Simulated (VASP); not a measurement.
VASP runs on TiCo (CsCl type) share one base input (PBE GGA, plane waves, VASP's PBE PAW potentials (set 64)) and change the settings named in each case.

**POSCAR**
```
TiCo
1
    3.0259830000     0.0000000000     0.0000000000
    0.0000000000     3.0685810000     0.0000000000
    0.0000000000     0.0000000000     3.0745450000
Ti Co
1 1
Direct
  0.0000000000   0.0000000000   0.0000000000
  0.5240180000   0.5000000000   0.5000000000
```

INCAR:
```
ALGO=Normal   ! blocked Davidson
ENCUT=400
LCHARG=.False.
ISIF=2   ! forces and stress, cell fixed
ISMEAR=1
SYSTEM=TiCo
LWAVE=.False.
LASPH=.True.   ! aspherical one-centre terms
SIGMA=0.1   ! width (eV)
NELM=100   ! most electronic steps
EDIFF=1E-6   ! SCF stop (eV)
LREAL=.False.   ! projection in real space or not
PREC=Accurate
LMAXMIX=4
GGA=PE
```

KPOINTS:
```
Automatic mesh
0
Gamma
11 11 11
0 0 0
```

POTCAR, in this order: Ti_sv Co (PBE.64 set). Program: vasp_std.

```tsv
change	E(σ→0) (eV/atom)	plane waves
base run	-7.7616	531
PREC = Low	…	531
PREC = Normal	-7.7615	531
PREC = Single	-7.7614	531
ADDGRID = .TRUE.	-7.7616	531
LASPH = .FALSE.	-7.7598	531
LREAL = Auto	-7.7614	531
```

Question: Complete the blanks.

Answer: 
- PREC = Low, E(σ→0) (eV/atom): -7.7644

Left out are runs that ran out of time, are held back, or changed the cell or the kind of run, fixed moments of cells without a moment, rows past the twelfth, gaps on odd meshes, pressures of charged cells and columns that move by less than the noise.

The compound is TiCo in the CsCl type structure. The cell was not relaxed at this level, it is distorted from the ideal structure. The run is not spin-polarised, so no magnetic state was tried. The electron count is odd and the run is not spin-polarised, which forces a metal.
